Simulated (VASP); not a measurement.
```
ZrC
1.0
    0.00000     2.35000     2.35000
    2.35000     0.00000     2.35000
    2.35000     2.35000     0.00000
Zr C
1 1
Direct
  0.00000   0.00000   0.00000
  0.50000   0.50000   0.50000
```

The base run (VASP): PBE GGA, plane waves, VASP's PBE PAW potentials (set 64). Settings: 520 eV cut-off, 12×12×12 Γ-centred mesh, first-order Methfessel-Paxton smearing of 0.10 eV, potentials Zr_sv C.

One setting is varied; ΔE counts from the most expensive setting. The base run took about 10 core-seconds. The timings are rough (shared machines, no repeats); factors under 2 mean little.

The pressure holds a Pulay error that falls with the cut-off, as the column shows.

```tsv
setting	cost over the base run	electronic steps	ΔE (meV/atom)	pressure (GPa)
ENCUT = 250	about 1/2	13	-17.4	-10.86
ENCUT = 350	about 1/2	13	0.6	-1.55
ENCUT = 400	about 1/2	13	-1.0	0.67
ENCUT = 450	within a factor of 2	13	0.7	1.46
ENCUT = 650	within a factor of 2	13	0.8	1.49
base run	reference	13	1.7	1.58
ENCUT = 600	within a factor of 2	13	1.3	1.50
ENCUT = 750	within a factor of 2	13	0.0	1.51
```

Left out are runs that failed, have no time on record or changed the cell.

The compound is ZrC in the rock salt structure. The cell was not relaxed at this level.
